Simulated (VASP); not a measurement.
The system is TbO.

```
Tb O
1.0
     2.78384    0.00000    0.00000
     0.00000    2.78384    0.00000
     0.00000    0.00000    2.78384
Tb O
1 1
Direct
  0.00000 0.00000 0.00000
  0.50000 0.50000 0.50000
```

The cell comes from a database or a generator and needn't be the stable form of this composition.

Base run:

```yaml
Program: VASP 6.6.1
Functional: PBEsol
Potentials_or_basis: VASP PAW PBE potentials, release 64 (Tb, O)
Cutoff: 520 eV
k_mesh: 7 × 7 × 7
Occupations: gaussian, width 0.05 eV
Spin: collinear spin, ferromagnetic start
Starting_moments: "[6.0, 0.0] μB"
Hubbard_terms: Tb f U = 3 eV
```

Its results: pressure 36.2 GPa; site moments Tb +5.80; O +0.01 μB.

Question: The run is repeated on the same cell with these changes: further incar settings from ALGO = Normal; EDIFF = 1e-06; NBANDS = 24 to ALGO = Normal; EDIFF = 1e-07; NBANDS = 24; fixed moment from none to 0 μB. What comes out?

Answer: Pressure 37.8 GPa; site moments Tb -0.09; O +0.03 μB.

Caveats: the magnetic or orbital state may not be the lowest; the pressure on the cell as given is tens of GPa; the PAW data sets were made with another functional, which shifts forces and pressure a little; the moment is held away from its start (some runs); the total moment is fixed, so each spin has its own Fermi level (some runs).

Cost: of two timed runs behind this (PBEsol+U single point; inputs of 2 atoms), the shorter took 32 s of wall time and the longer 37 s, on one MPI rank of Intel Xeon 6975P-C (Granite Rapids). Launch command: `mpirun -np 1 vasp_std > vasp.out`. The hosts were shared with other jobs, which can slow a run.
